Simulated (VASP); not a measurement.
Input:

```xyz
12
Lattice="4.7547 0.0000 0.0000 0.0000 6.7241 0.0000 0.0000 0.0000 29.4084" Properties=species:S:1:pos:R:3 pbc="T T T"
Te     2.3773     0.0000     8.7609
Te     2.3773     0.0000    13.5155
Te     0.0000     3.3621    11.1382
Te     2.3773     0.0000    18.2702
Te     0.0000     3.3621    15.8929
Te     0.0000     3.3621    20.6475
Sr     2.3773     3.3621     8.7609
Sr     0.0000     0.0000    11.1382
Sr     2.3773     3.3621    13.5155
Sr     0.0000     0.0000    15.8929
Sr     2.3773     3.3621    18.2702
Sr     0.0000     0.0000    20.6475
```

The numbers are results of PBE GGA, VASP's PBE PAW potentials (set 64) (plane waves; VASP), not measurements. Run with PREC = Normal, EDIFF = 1E-5, 400 eV cut-off, 4×3×1 Γ-centred mesh, Gaussian smearing of 0.050 eV, potentials Te Sr_sv.

**Question.** The ions are relaxed. What does this cell relax into?

**Answer.** 
```xyz
12
Lattice="4.7547 0.0000 0.0000 0.0000 6.7241 0.0000 0.0000 0.0000 29.4084" Properties=species:S:1:pos:R:3 pbc="T T T"
Te     2.3773     0.0000     8.6844
Te     2.3773     0.0000    13.4785
Te     0.0000     3.3621    11.1686
Te     2.3773     0.0000    18.2398
Te     0.0000     3.3621    15.9299
Te     0.0000     3.3621    20.7239
Sr     2.3773     3.3621     8.9969
Sr     0.0000     0.0000    10.9791
Sr     2.3773     3.3621    13.6067
Sr     0.0000     0.0000    15.8017
Sr     2.3773     3.3621    18.4293
Sr     0.0000     0.0000    20.4115
```

**Question.** How much energy does the relaxation gain?

**Answer.** The energy (σ→0) changes by -18.6 meV/atom, in 11 ionic steps.

The cell is a thin slab with vacuum, built from SrTe (rock salt): (110) face.
